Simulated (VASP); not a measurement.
# CoPd4 in VASP: single point with PBEsol

Aim: the single point of CoPd4 with PBEsol.

Program: VASP 6.6.1. These are calculated values, not measurements. Logs are shortened: lines on timing, memory, paths and dates and some standing lists are left out, and cuts for length are marked.

### 1 The cell of the first run

The cell holds a slab with vacuum, 5 atoms: a = 2.753 Å, b = 2.753 Å, c = 22.834 Å, α = 90.00°, β = 90.00°, γ = 120.00°.

### 2 Single point, PBEsol, collinear spin, ferromagnetic start

File INCAR:

```
SYSTEM = CoPd4
  ALGO = Normal
  EDIFF = 1E-6
  ENCUT = 520
  GGA = PS
  ISIF = 2
  ISMEAR = -1
  ISPIN = 2
  LASPH = .True.
  LCHARG = .True.
  LELF = .True.
  LMAXMIX = 4
  LORBIT = 11
  LREAL = .False.
  LVHAR = .True.
  LWAVE = .False.
  MAGMOM = 0 0 0 0 2
  NBANDS = 36
  NELM = 150
  PREC = Accurate
  SIGMA = 0.1
```

File KPOINTS:

```
k-points
0
Gamma
  16 16 1
  0 0 0
```

File POSCAR:

```
CoPd4
1.0
    2.7527669101     -0.0000002865      0.0000000000
   -1.3763832070      2.3839662181      0.0000000000
    0.0000000000      0.0000000000     22.8338020000
Pd Co
4 1
Direct
    0.0000000000      0.0000000000      0.3081453010
    0.6666666667      0.3333333333      0.4060746262
    0.3333333333      0.6666666667      0.5038880289
    0.0000000000      0.0000000000      0.6030932543
    0.3333333333      0.6666666667      0.6890917896
```

Potentials or basis: VASP PAW PBE potentials, release 64 (Pd, Co).

Run with:

```bash
$ cat potpaw_PBE.64/Pd/POTCAR potpaw_PBE.64/Co/POTCAR > POTCAR
$ mpirun -np 1 vasp_std > vasp.out
```

OUTCAR:

```text
SYSTEM = CoPd4
   EDIFF = 1E-6
   ENCUT = 520
   GGA = PS
   ISIF = 2
   ISMEAR = -1
   ISPIN = 2
   LASPH = .True.
   LORBIT = 11
   LREAL = .False.
   NELM = 150
   PREC = Accurate

 ion  position               nearest neighbor table
   1  0.000  0.000  0.308-   2 2.74   2 2.74   2 2.74
   2  0.667  0.333  0.406-   3 2.74   3 2.74   3 2.74   1 2.74   1 2.74   1 2.74
   3  0.333  0.667  0.504-   2 2.74   2 2.74   2 2.74   4 2.77   4 2.77   4 2.77
   4  0.000  0.000  0.603-   5 2.53   5 2.53   5 2.53   3 2.77   3 2.77   3 2.77
   5  0.333  0.667  0.689-   4 2.53   4 2.53   4 2.53

  LATTYP: Found a hexagonal cell.
 ALAT       =     2.7527669101
 C/A-ratio  =     8.2948548663

  Lattice vectors:

 A1 = (   2.7527669101,  -0.0000002865,   0.0000000000)
 A2 = (  -1.3763832070,   2.3839662181,   0.0000000000)
 A3 = (   0.0000000000,   0.0000000000,  22.8338020000)

Analysis of symmetry for initial positions (statically):
=====================================================================
 Subroutine PRICEL returns:
 Original cell was already a primitive cell.

 Routine SETGRP: Setting up the symmetry group for a
 hexagonal supercell.

 Subroutine GETGRP returns: Found  6 space group operations
 (whereof  6 operations were pure point group operations)
 out of a pool of 24 trial point group operations.

The static configuration has the point symmetry C_3v.

Analysis of symmetry for dynamics (positions and initial velocities):
=====================================================================
 Subroutine PRICEL returns:
 Original cell was already a primitive cell.

 Routine SETGRP: Setting up the symmetry group for a
 hexagonal supercell.

 Subroutine GETGRP returns: Found  6 space group operations
 (whereof  6 operations were pure point group operations)
 out of a pool of 24 trial point group operations.

The dynamic configuration has the point symmetry C_3v.

Analysis of structural, dynamic, and magnetic symmetry:
=====================================================================
 Subroutine PRICEL returns:
 Original cell was already a primitive cell.

 Routine SETGRP: Setting up the symmetry group for a
 hexagonal supercell.

 Subroutine GETGRP returns: Found  6 space group operations
 (whereof  6 operations were pure point group operations)
 out of a pool of 24 trial point group operations.

The overall configuration has the point symmetry C_3v.

 Subroutine INISYM returns: Found  6 space group operations
 (whereof  6 operations are pure point group operations),
 and found     1 'primitive' translations

----------------------------------------------------------------------------------------

                                     Primitive cell

  volume of cell :     149.8469

  direct lattice vectors                    reciprocal lattice vectors
     2.752766910 -0.000000286  0.000000000     0.363270881  0.209734490  0.000000000
    -1.376383207  2.383966218  0.000000000     0.000000044  0.419469056  0.000000000
     0.000000000  0.000000000 22.833802000     0.000000000  0.000000000  0.043794722

  length of vectors
     2.752766910  2.752766910 22.833802000     0.419469056  0.419469056  0.043794722

  position of ions in fractional coordinates (direct lattice)
     0.000000000  0.000000000  0.308145301
     0.666666667  0.333333333  0.406074626
     0.333333333  0.666666667  0.503888029
     0.000000000  0.000000000  0.603093254
     0.333333333  0.666666667  0.689091790

  ion indices of the primitive-cell ions
   primitive index   ion index
                 1           1
                 2           2
                 3           3
                 4           4
                 5           5

----------------------------------------------------------------------------------------

 KPOINTS: k-points

Automatic generation of k-mesh.
 Grid dimensions read from file:
 generate k-points for:   16   16    1

 Generating k-lattice:

  Cartesian coordinates                     Fractional coordinates (reciprocal lattice)
     0.022704430  0.013108406  0.000000000     0.062500000 -0.000000000  0.000000000
     0.000000003  0.026216816  0.000000000     0.000000000  0.062500000  0.000000000
     0.000000000  0.000000000  0.043794722     0.000000000  0.000000000  1.000000000

  Length of vectors
     0.026216816  0.026216816  0.043794722

  Shift w.r.t. Gamma in fractional coordinates (k-lattice)
     0.000000000  0.000000000  0.000000000

 Subroutine IBZKPT returns following result:
 ===========================================

 Found     30 irreducible k-points:

 Following reciprocal coordinates:
            Coordinates               Weight
  0.000000  0.000000  0.000000      1.000000
  0.062500  0.000000  0.000000      6.000000
  0.125000  0.000000  0.000000      6.000000
  0.187500  0.000000  0.000000      6.000000
  0.250000  0.000000  0.000000      6.000000
  0.312500  0.000000  0.000000      6.000000
[... 16 lines left out ...]
  0.187500  0.187500  0.000000      6.000000
  0.250000  0.187500  0.000000     12.000000
 [... further k-points ...]
   k-points           NKPTS =     30   k-points in BZ     NKDIM =     30   number of bands    NBANDS=     36
   number of dos      NEDOS =    301   number of ions     NIONS =      5
   total plane-waves  NPLWV =  72000
   dimension x,y,z NGX =    20 NGY =   20 NGZ =  180
   dimension x,y,z NGXF=    40 NGYF=   40 NGZF=  360
   ions per type =               4   1
   NGX,Y,Z   is equivalent  to a cutoff of  12.08, 12.08, 13.11 a.u.
   NGXF,Y,Z  is equivalent  to a cutoff of  24.16, 24.16, 26.21 a.u.
 SYSTEM =  CoPd4
   PREC   = accura    normal or accurate (medium, high low for compatibility)
   ISTART =      0    job   : 0-new  1-cont  2-samecut
   ICHARG =      2    charge: 1-file 2-atom 10-const
   ISPIN  =      2    spin polarized calculation?
   LNONCOLLINEAR =      F non collinear calculations
   LSORBIT =      F    spin-orbit coupling
   LASPH  =      T    aspherical Exc in radial PAW
   ENCUT  =  520.0 eV  38.22 Ry    6.18 a.u.   5.12  5.12 42.46*2*pi/ulx,y,z
   NELM   =    150;   NELMIN=  2; NELMDL= -5     # of ELM steps
   EDIFF  = 0.1E-05   stopping-criterion for ELM
   LREAL  =      F    real-space projection
[... 7 lines left out ...]
   TEBEG  =    0.0;   TEEND  =   0.0 temperature during run
   PSTRESS=    0.0 pullay stress
   NELECT =      49.0000    total number of electrons
   NUPDOWN=      -1.0000    fix difference up-down
   EMIN   =  10.00;   EMAX   =-10.00  energy-range for DOS
   EFERMI =   0.00;   METHOD = LEGACY
   ISMEAR =    -1;   SIGMA  =   0.10  broadening in eV -4-tet -1-fermi 0-gaus
   EFERMI_NEDOS =   21; number of points for ismear=-14 and -15
   IALGO  =     38    algorithm
   IMIX   =      4    mixing-type and parameters
     AMIX     =   0.40;   BMIX     =  1.00
     AMIX_MAG =   1.60;   BMIX_MAG =  1.00
  volume/ion in A,a.u.               =      29.97       202.24
  Fermi-wavevector in a.u.,A,eV,Ry     =   1.127866  2.131358 17.307731  1.272082
  Thomas-Fermi vector in A             =   2.264554
   LORBIT       =     11    0 simple, 1 ext, 2 COOP (PROOUT), +10 PAW based schemes
   GGA     = PS    functional components
   LHFCALC =     F    Hartree Fock is set to
   AEXX    =    0.0000 exact exchange contribution
   IVDW    =     0    specifies the selected vdW correction
   LEPSILON=     F    determine dielectric tensor
   LRPA    =     F    only Hartree local field effects (RPA)
 spin polarized calculation
  energy-cutoff  :      520.00
  volume of cell :      149.85
 maximum number of plane-waves:      4059
   NGX = 11   NGY = 11   NGZ = 85

 number of electron      48.9999992 magnetization       2.5313818

 Free energy of the ion-electron system (eV)
  ---------------------------------------------------
  ext. energy  EPLUGINS =         0.00000000
  ---------------------------------------------------
  free energy    TOTEN  =       -29.69410810 eV

  energy without entropy =      -29.41442556  energy(sigma->0) =      -29.55426683

 E-fermi :   1.9307     XC(G=0):  -7.0868

 val. band max:        1.9289469732   @ k =   0.4375   0.0000   0.0000
 cond. band min:       1.9318528840   @ k =   0.4375   0.0000   0.0000
 fundamental gap:      0.0029059107
 Fermi energy:         1.9307497924

 spin component 1

 k-point     1 :       0.0000    0.0000    0.0000
  band No.  band energies     occupation
      1      -5.3713      1.00000
      2      -4.5133      1.00000
      3      -3.5975      1.00000
      4      -3.4224      1.00000
      5      -3.1628      1.00000
      6      -1.3750      1.00000
[... 28 lines left out ...]
     35       9.9410      0.00000
     36      10.6293      0.00000
[... 866 lines left out ...]
      6      -2.0989      1.00000
[... 28 lines left out ...]
     35      11.3318      0.00000
     36      11.8780      0.00000

 [... further k-points ...]

 spin component 2

 k-point     1 :       0.0000    0.0000    0.0000
  band No.  band energies     occupation
      1      -5.3302      1.00000
      2      -4.4826      1.00000
      3      -3.5318      1.00000
      4      -3.1946      1.00000
      5      -3.0980      1.00000
      6      -1.0772      1.00000
[... 28 lines left out ...]
     35      10.3217      0.00000
     36      10.8173      0.00000
[... 866 lines left out ...]
      6      -1.9600      1.00000
[... 28 lines left out ...]
     35      11.7160      0.00000
     36      12.1274      0.00000

 [... further k-points ...]

------------------------ aborting loop because EDIFF is reached ----------------------------------------

  FORCE on cell =-STRESS in cart. coord.  units (eV):
  Direction    XX          YY          ZZ          XY          YZ          ZX
  --------------------------------------------------------------------------------------
  -------------------------------------------------------------------------------------
  Total       -4.4419510     -4.4419510     -0.2403947      0.0000000      0.0000000     -0.0000000
  in kB      -47.4937662    -47.4937662     -2.5703230      0.0000000      0.0000000     -0.0000000
  external PRESSURE =     -32.5192851 kB  Pullay stress =       0.0000000 kB

 VOLUME and BASIS-vectors are now :
 -----------------------------------------------------------------------------
  energy-cutoff  :      520.00
  volume of cell :      149.85
      direct lattice vectors                 reciprocal lattice vectors
     2.752766910 -0.000000286  0.000000000     0.363270881  0.209734490  0.000000000
    -1.376383207  2.383966218  0.000000000     0.000000044  0.419469056  0.000000000
     0.000000000  0.000000000 22.833802000     0.000000000  0.000000000  0.043794722

 POSITION                                       TOTAL-FORCE (eV/Angst)
 -----------------------------------------------------------------------------------
      0.00000      0.00000      7.03613         0.000000     -0.000000      0.015537
      1.37638      0.79466      9.27223         0.000000      0.000000     -0.003507
      0.00000      1.58931     11.50568        -0.000000      0.000000      0.000292
      0.00000      0.00000     13.77091         0.000000     -0.000000      0.012998
      0.00000      1.58931     15.73459        -0.000000      0.000000     -0.025320
 -----------------------------------------------------------------------------------
    total drift:                               -0.000000      0.000000     -0.001338

  FREE ENERGIE OF THE ION-ELECTRON SYSTEM (eV)
  ---------------------------------------------------
  free  energy   TOTEN  =       -29.6941081030 eV

  energy  without entropy=      -29.4144255640  energy(sigma->0) =      -29.55426683

 total charge

# of ion       s       p       d       tot
------------------------------------------
    1        0.464   0.359   8.482   9.304
    2        0.477   0.486   8.461   9.424
    3        0.483   0.481   8.476   9.440
    4        0.511   0.540   8.480   9.530
    5        0.417   0.306   7.159   7.881
--------------------------------------------------
tot          2.351   2.172  41.057  45.580

 magnetization (x)

# of ion       s       p       d       tot
------------------------------------------
    1       -0.000  -0.001   0.026   0.025
    2       -0.000  -0.002   0.058   0.056
    3       -0.003  -0.005   0.139   0.132
    4       -0.009  -0.020   0.357   0.328
    5       -0.000  -0.020   2.044   2.024
--------------------------------------------------
tot         -0.013  -0.046   2.623   2.564
```

It took 7.8 min on 1 thread of Intel Xeon Platinum 8559C (Emerald Rapids), shared host; peak memory 0.44 GiB.

What came out:

- Free energy: -29.6941 eV
- Largest force: 0.025 eV/Å
- Net moment: 2.53 μB per cell
- Site moments: Pd +0.03, +0.06, +0.13, +0.33; Co +2.02 μB
- Valence electrons inside the program's atomic spheres: Pd 9.30, 9.42, 9.44, 9.53; Co 7.88

Forces in eV/Å, atoms in the order of the input:
```
Pd   0.000  0.000  0.016
Pd   0.000  0.000 -0.004
Pd   0.000  0.000  0.000
Pd   0.000  0.000  0.013
Co   0.000  0.000 -0.025
```

Levels at points of the mesh, in eV from the Fermi level:
Spin up:
```tsv
k point	band 22	band 23	band 24	band 25	band 26	band 27	band 28	band 29	band 30	band 31
(0.00, 0.00, 0.00)	-1.27	-1.27	-1.16	-1.16	-0.73	-0.73	-0.18	-0.18	0.33	1.18
(0.50, 0.00, 0.00)	-0.25	-0.04	0.09	0.29	1.31	1.78	2.84	3.50	3.66	5.21
```
Spin down:
| k point | band 20 | band 21 | band 22 | band 23 | band 24 | band 25 | band 26 | band 27 |
| --- | --- | --- | --- | --- | --- | --- | --- | --- |
| (0.00, 0.00, 0.00) | -1.19 | -0.78 | -0.78 | -0.71 | -0.30 | -0.30 | -0.09 | -0.09 |
| (0.50, 0.00, 0.00) | 0.03 | 0.13 | 0.15 | 0.31 | 0.44 | 0.84 | 1.58 | 1.85 |

Caveat: the PAW data sets were made with another functional, which shifts forces and pressure a little.
